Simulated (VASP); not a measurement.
# RbCl in VASP: single point with PBE

Aim: the single point of RbCl with PBE.

Everything below comes from runs of VASP 6.6.1. Logs are shortened: lines on timing, memory, paths and dates and some standing lists are left out, and cuts for length are marked.

### 1 The cell of the first run

The cell holds a slab with vacuum, 24 atoms: a = 4.653 Å, b = 6.580 Å, c = 43.590 Å, α = 90.00°, β = 90.00°, γ = 90.00°.

### 2 Single point, PBE

The input, INCAR:

```
  PREC = Accurate
  ENCUT = 520
  EDIFF = 1E-6
  ISMEAR = 0
  SIGMA = 0.01
  LREAL = Auto
  LASPH = True
  NELM = 60
  ALGO = Normal
  ISIF = 2
  LWAVE = False
  LCHARG = False
  LDIPOL = True
  IDIPOL = 3
  DIPOL = 0.5 0.5 0.500
  GGA = PE
  NBANDS = 114
  EFIELD = -0.05
  KPAR = 4
```

The input, KPOINTS:

```
Automatic mesh
0
Gamma
  6 4 1
```

The input, POSCAR:

```
RbCl
1.0
    4.6527626200      0.0000000000      0.0000000000
    0.0000000000      6.5800000000      0.0000000000
    0.0000000000      0.0000000000     43.5901944111
Rb Cl
12 12
Direct
    0.5000000000      0.5000000000      0.1999108411
    0.0000000000      0.0000000000      0.2508266851
    0.5000000000      0.5000000000      0.3075833442
    0.0000000000      0.0000000000      0.3621620102
    0.5000000000      0.5000000000      0.4174854699
    0.0000000000      0.0000000000      0.4725427237
    0.5000000000      0.5000000000      0.5276831932
    0.0000000000      0.0000000000      0.5828038097
    0.5000000000      0.5000000000      0.6379852582
    0.0000000000      0.0000000000      0.6928137452
    0.5000000000      0.5000000000      0.7491571761
    0.0000000000      0.0000000000      0.8006254337
    0.5000000000      0.0000000000      0.1983914718
    0.0000000000      0.5000000000      0.2511494937
    0.5000000000      0.0000000000      0.3071123412
    0.0000000000      0.5000000000      0.3620283818
    0.5000000000      0.0000000000      0.4172037057
    0.0000000000      0.5000000000      0.4723095141
    0.5000000000      0.0000000000      0.5274682724
    0.0000000000      0.5000000000      0.5825100172
    0.5000000000      0.0000000000      0.6378314303
    0.0000000000      0.5000000000      0.6924915677
    0.5000000000      0.0000000000      0.7488806190
    0.0000000000      0.5000000000      0.8010434949
```

Potentials or basis: VASP PAW PBE potentials, release 64 (Rb_sv, Cl).

The run is started by

```bash
cat potpaw_PBE.64/Rb_sv/POTCAR potpaw_PBE.64/Cl/POTCAR > POTCAR
mpirun -np 4 vasp_std > vasp.out
```

OUTCAR:

```text
PREC = Accurate
   ENCUT = 520
   EDIFF = 1E-6
   ISMEAR = 0
   LREAL = Auto
   LASPH = True
   NELM = 60
   ISIF = 2
   GGA = PE

 ion  position               nearest neighbor table
   1  0.500  0.500  0.200-  14 3.22  14 3.22  13 3.29  13 3.29   2 4.60   2 4.60   2 4.60   2 4.60
                             3 4.69
   2  0.000  0.000  0.251-  13 3.26  13 3.26  14 3.29  14 3.29  15 3.38  15 3.38   1 4.60   1 4.60
                             1 4.60   1 4.60   3 4.73   3 4.73   3 4.73   3 4.73   4 4.85
   3  0.500  0.500  0.308-  15 3.29  15 3.29  16 3.32  16 3.32  14 3.39  14 3.39   4 4.68   4 4.68
                             4 4.68   4 4.68   1 4.69   2 4.73   2 4.73   2 4.73   2 4.73   5 4.79
   4  0.000  0.000  0.362-  16 3.29  16 3.29  17 3.34  17 3.34  15 3.34  15 3.34   3 4.68   3 4.68
                             3 4.68   3 4.68   5 4.70   5 4.70   5 4.70   5 4.70   6 4.81   2 4.85
   5  0.500  0.500  0.417-  17 3.29  17 3.29  18 3.34  18 3.34  16 3.35  16 3.35   6 4.69   6 4.69
                             6 4.69   6 4.69   4 4.70   4 4.70   4 4.70   4 4.70   3 4.79   7 4.80
   6  0.000  0.000  0.473-  18 3.29  18 3.29  19 3.34  19 3.34  17 3.35  17 3.35   5 4.69   5 4.69
                             5 4.69   5 4.69   7 4.69   7 4.69   7 4.69   7 4.69   8 4.81   4 4.81
   7  0.500  0.500  0.528-  19 3.29  19 3.29  20 3.34  20 3.34  18 3.35  18 3.35   8 4.69   8 4.69
                             8 4.69   8 4.69   6 4.69   6 4.69   6 4.69   6 4.69   5 4.80   9 4.81
   8  0.000  0.000  0.583-  20 3.29  20 3.29  21 3.34  21 3.34  19 3.35  19 3.35   7 4.69   7 4.69
                             7 4.69   7 4.69   9 4.69   9 4.69   9 4.69   9 4.69  10 4.80   6 4.81
   9  0.500  0.500  0.638-  21 3.29  21 3.29  22 3.33  22 3.33  20 3.36  20 3.36  10 4.68  10 4.68
                            10 4.68  10 4.68   8 4.69   8 4.69   8 4.69   8 4.69   7 4.81  11 4.85
  10  0.000  0.000  0.693-  22 3.29  22 3.29  21 3.34  21 3.34  23 3.37  23 3.37   9 4.68   9 4.68
                             9 4.68   9 4.68  12 4.70  11 4.72  11 4.72  11 4.72  11 4.72   8 4.80
  11  0.500  0.500  0.749-  24 3.24  24 3.24  23 3.29  23 3.29  22 3.39  22 3.39  12 4.61  12 4.61
                            12 4.61  12 4.61  10 4.72  10 4.72  10 4.72  10 4.72   9 4.85
  12  0.000  0.000  0.801-  23 3.24  23 3.24  24 3.29  24 3.29  11 4.61  11 4.61  11 4.61  11 4.61
                            10 4.70
  13  0.500  0.000  0.198-   2 3.26   2 3.26   1 3.29   1 3.29
  14  0.000  0.500  0.251-   1 3.22   1 3.22   2 3.29   2 3.29   3 3.39   3 3.39
  15  0.500  0.000  0.307-   3 3.29   3 3.29   4 3.34   4 3.34   2 3.38   2 3.38
  16  0.000  0.500  0.362-   4 3.29   4 3.29   3 3.32   3 3.32   5 3.35   5 3.35
  17  0.500  0.000  0.417-   5 3.29   5 3.29   4 3.34   4 3.34   6 3.35   6 3.35
  18  0.000  0.500  0.472-   6 3.29   6 3.29   5 3.34   5 3.34   7 3.35   7 3.35
  19  0.500  0.000  0.527-   7 3.29   7 3.29   6 3.34   6 3.34   8 3.35   8 3.35
  20  0.000  0.500  0.583-   8 3.29   8 3.29   7 3.34   7 3.34   9 3.36   9 3.36
  21  0.500  0.000  0.638-   9 3.29   9 3.29  10 3.34  10 3.34   8 3.34   8 3.34
  22  0.000  0.500  0.692-  10 3.29  10 3.29   9 3.33   9 3.33  11 3.39  11 3.39
  23  0.500  0.000  0.749-  12 3.24  12 3.24  11 3.29  11 3.29  10 3.37  10 3.37
  24  0.000  0.500  0.801-  11 3.24  11 3.24  12 3.29  12 3.29

  LATTYP: Found a simple orthorhombic cell.
 ALAT       =     4.6527626200
 B/A-ratio  =     1.4142135624
 C/A-ratio  =     9.3686693200

  Lattice vectors:

 A1 = (   4.6527626200,   0.0000000000,   0.0000000000)
 A2 = (   0.0000000000,   6.5800000000,   0.0000000000)
 A3 = (   0.0000000000,   0.0000000000,  43.5901944111)

Analysis of symmetry for initial positions (statically):
=====================================================================
 Subroutine PRICEL returns:
 Original cell was already a primitive cell.

 Routine SETGRP: Setting up the symmetry group for a
 simple orthorhombic supercell.

 Subroutine GETGRP returns: Found  4 space group operations
 (whereof  4 operations were pure point group operations)
 out of a pool of  8 trial point group operations.

The static configuration has the point symmetry C_2v.

Analysis of symmetry for dynamics (positions and initial velocities):
=====================================================================
 An external electric field (EFIELD) may reduce the allowed symmetry operations
 Subroutine PRICEL returns:
 Original cell was already a primitive cell.

 Routine SETGRP: Setting up the symmetry group for a
 simple orthorhombic supercell.

 Subroutine GETGRP returns: Found  4 space group operations
 (whereof  4 operations were pure point group operations)
 out of a pool of  8 trial point group operations.

The dynamic configuration has the point symmetry C_2v.

 Subroutine INISYM returns: Found  4 space group operations
 (whereof  4 operations are pure point group operations),
 and found     1 'primitive' translations

[... 95 lines left out ...]
  0.000000  0.000000  0.000000      1.000000
  0.166667  0.000000  0.000000      2.000000
  0.333333  0.000000  0.000000      2.000000
  0.500000  0.000000  0.000000      1.000000
  0.000000  0.250000  0.000000      2.000000
  0.166667  0.250000  0.000000      4.000000
  0.333333  0.250000  0.000000      4.000000
  0.500000  0.250000  0.000000      2.000000
  0.000000  0.500000  0.000000      1.000000
  0.166667  0.500000  0.000000      2.000000
  0.333333  0.500000  0.000000      2.000000
  0.500000  0.500000  0.000000      1.000000
   k-points           NKPTS =     12   k-points in BZ     NKDIM =     12   number of bands    NBANDS=    114
   number of dos      NEDOS =    301   number of ions     NIONS =     24
   total plane-waves  NPLWV = 583200
   dimension x,y,z NGX =    36 NGY =   50 NGZ =  324
   dimension x,y,z NGXF=    72 NGYF=  100 NGZF=  648
   ions per type =              12  12
   NGX,Y,Z   is equivalent  to a cutoff of  12.86, 12.63, 12.36 a.u.
   NGXF,Y,Z  is equivalent  to a cutoff of  25.73, 25.27, 24.71 a.u.
 SYSTEM =  unknown system
   PREC   = accura    normal or accurate (medium, high low for compatibility)
   ISTART =      0    job   : 0-new  1-cont  2-samecut
   ICHARG =      2    charge: 1-file 2-atom 10-const
   ISPIN  =      1    spin polarized calculation?
   LNONCOLLINEAR =      F non collinear calculations
   LSORBIT =      F    spin-orbit coupling
   LASPH  =      T    aspherical Exc in radial PAW
   ENCUT  =  520.0 eV  38.22 Ry    6.18 a.u.   8.65 12.23 81.05*2*pi/ulx,y,z
   NELM   =     60;   NELMIN=  2; NELMDL= -5     # of ELM steps
   EDIFF  = 0.1E-05   stopping-criterion for ELM
   LREAL  =      T    real-space projection
   EDIFFG = 0.1E-04   stopping-criterion for IOM
   NSW    =      0    number of steps for IOM
   IBRION =     -1    ionic relax: 0-MD 1-quasi-New 2-CG
   NFREE  =      0    steps in history (QN), initial steepest desc. (CG)
   ISIF   =      2    stress and relaxation
   ISYM   =      2    0-nonsym 1-usesym 2-fastsym
   POTIM  = 0.5000    time-step for ionic-motion
   TEBEG  =    0.0;   TEEND  =   0.0 temperature during run
   PSTRESS=    0.0 pullay stress
   NELECT =     192.0000    total number of electrons
   NUPDOWN=      -1.0000    fix difference up-down
   EMIN   =  10.00;   EMAX   =-10.00  energy-range for DOS
   EFERMI =   0.00;   METHOD = LEGACY
   ISMEAR =     0;   SIGMA  =   0.01  broadening in eV -4-tet -1-fermi 0-gaus
   EFERMI_NEDOS =   21; number of points for ismear=-14 and -15
   IALGO  =     38    algorithm
   IMIX   =      4    mixing-type and parameters
     AMIX     =   0.40;   BMIX     =  1.00
     AMIX_MAG =   1.60;   BMIX_MAG =  1.00
  volume/ion in A,a.u.               =      55.61       375.24
  Fermi-wavevector in a.u.,A,eV,Ry     =   0.857828  1.621059 10.012096  0.735868
  Thomas-Fermi vector in A             =   1.974940
   LORBIT       =      0    0 simple, 1 ext, 2 COOP (PROOUT), +10 PAW based schemes
   GGA     = PE    functional components
   LHFCALC =     F    Hartree Fock is set to
   AEXX    =    0.0000 exact exchange contribution
   IVDW    =     0    specifies the selected vdW correction
   LEPSILON=     F    determine dielectric tensor
   LRPA    =     F    only Hartree local field effects (RPA)
 non-spin polarized calculation
 Gauss-broadening in eV      SIGMA  =   0.01
  energy-cutoff  :      520.00
  volume of cell :     1334.52
 maximum number of plane-waves:     36036
 NGX is ok and might be reduce to    36
   NGX = 17   NGY = 25   NGZ =163

 number of electron     191.9999986 magnetization

 dipolmoment           0.000000      0.000000     -0.211514 electrons x Angstroem

 Free energy of the ion-electron system (eV)
  ---------------------------------------------------
  ext. energy  EPLUGINS =         0.00000000
  ---------------------------------------------------
  free energy    TOTEN  =       -79.21413302 eV

  energy without entropy =      -79.21413302  energy(sigma->0) =      -79.21413302

 E-fermi :  -2.6797     XC(G=0):  -5.0011

 val. band max:       -2.7785404071   @ k =   0.0000   0.0000   0.0000
 cond. band min:       1.2448013327   @ k =   0.0000   0.0000   0.0000
 fundamental gap:      4.0233417397
 Fermi energy:        -2.6796675305

 k-point     1 :       0.0000    0.0000    0.0000
  band No.  band energies     occupation
      1     -28.0920      2.00000
      2     -27.8826      2.00000
      3     -27.5227      2.00000
      4     -27.4259      2.00000
      5     -27.4152      2.00000
      6     -27.3959      2.00000
[... 1321 lines left out ...]
    107       4.2554      0.00000
    108       4.2678      0.00000
 [bands above 108 left out]

------------------------ aborting loop because EDIFF is reached ----------------------------------------

 vacuum level on the upper side and lower side of the slab       (xc-potential included)         0.357        -0.563

  FORCE on cell =-STRESS in cart. coord.  units (eV):
  Direction    XX          YY          ZZ          XY          YZ          ZX
  --------------------------------------------------------------------------------------
  -------------------------------------------------------------------------------------
  Total        2.7525751      1.3255591     -0.0060682      0.0000000      0.0000000      0.0000000
  in kB        3.3046401      1.5914173     -0.0072852      0.0000000      0.0000000      0.0000000
  external PRESSURE =       1.6295907 kB  Pullay stress =       0.0000000 kB

 VOLUME and BASIS-vectors are now :
 -----------------------------------------------------------------------------
  energy-cutoff  :      520.00
  volume of cell :     1334.52
      direct lattice vectors                 reciprocal lattice vectors
     4.652762620  0.000000000  0.000000000     0.214926073  0.000000000  0.000000000
     0.000000000  6.580000000  0.000000000     0.000000000  0.151975684  0.000000000
     0.000000000  0.000000000 43.590194411     0.000000000  0.000000000  0.022940939

 POSITION                                       TOTAL-FORCE (eV/Angst)
 -----------------------------------------------------------------------------------
      2.32638      3.29000      8.71415         0.000000      0.000000     -0.004294
      0.00000      0.00000     10.93358         0.000000      0.000000      0.001555
      2.32638      3.29000     13.40762         0.000000      0.000000     -0.001527
      0.00000      0.00000     15.78671         0.000000      0.000000      0.001145
      2.32638      3.29000     18.19827         0.000000      0.000000     -0.000434
      0.00000      0.00000     20.59823         0.000000      0.000000     -0.000676
[... 16 lines left out ...]
      2.32638      0.00000     32.64385         0.000000      0.000000     -0.000386
      0.00000      3.29000     34.91764         0.000000      0.000000      0.004909
 -----------------------------------------------------------------------------------
    total drift:                                0.000000      0.000000     -0.002637

  FREE ENERGIE OF THE ION-ELECTRON SYSTEM (eV)
  ---------------------------------------------------
  free  energy   TOTEN  =       -79.2141330152 eV

  energy  without entropy=      -79.2141330152  energy(sigma->0) =      -79.21413302

 vacuum level on the upper side and lower side of the slab         3.111         2.204
```

Run time: 22 min. Hardware: 4 MPI ranks of Intel Xeon Platinum 8259CL at 2.50GHz (Skylake/Cascade Lake), shared host; peak memory 1.8 GiB.

Results:

| Quantity | Value |
| --- | --- |
| Free energy | -79.2141 eV |
| Largest force | 0.005 eV/Å |
| Band gap on the k mesh | 4.02 eV |

Forces on the atoms (eV/Å):
```
Rb   0.000  0.000 -0.004
Rb   0.000  0.000  0.002
Rb   0.000  0.000 -0.002
Rb   0.000  0.000  0.001
Rb   0.000  0.000  0.000
Rb   0.000  0.000 -0.001
Rb   0.000  0.000  0.000
Rb   0.000  0.000 -0.001
Rb   0.000  0.000  0.000
Rb   0.000  0.000  0.001
Rb   0.000  0.000 -0.001
Rb   0.000  0.000  0.004
Cl   0.000  0.000 -0.005
Cl   0.000  0.000  0.001
Cl   0.000  0.000  0.000
Cl   0.000  0.000  0.000
Cl   0.000  0.000 -0.001
Cl   0.000  0.000  0.000
Cl   0.000  0.000  0.000
Cl   0.000  0.000  0.001
Cl   0.000  0.000  0.001
Cl   0.000  0.000  0.000
Cl   0.000  0.000  0.000
Cl   0.000  0.000  0.005
```

Levels at points of the mesh, in eV from the valence-band top:
| k point | band 92 | band 93 | band 94 | band 95 | band 96 | band 97 | band 98 | band 99 | band 100 | band 101 |
| --- | --- | --- | --- | --- | --- | --- | --- | --- | --- | --- |
| (0.00, 0.00, 0.00) | -0.42 | -0.21 | -0.21 | -0.21 | 0.00 | 4.02 | 4.25 | 4.47 | 4.82 | 5.20 |
| (0.50, 0.00, 0.00) | -0.40 | -0.36 | -0.30 | -0.18 | -0.14 | 5.65 | 5.65 | 5.80 | 5.80 | 5.81 |
| (0.00, 0.50, 0.00) | -0.55 | -0.43 | -0.24 | -0.21 | -0.02 | 4.68 | 4.94 | 5.58 | 5.68 | 5.73 |
| (0.50, 0.50, 0.00) | -0.53 | -0.50 | -0.39 | -0.31 | -0.16 | 5.91 | 6.18 | 6.47 | 6.78 | 6.81 |
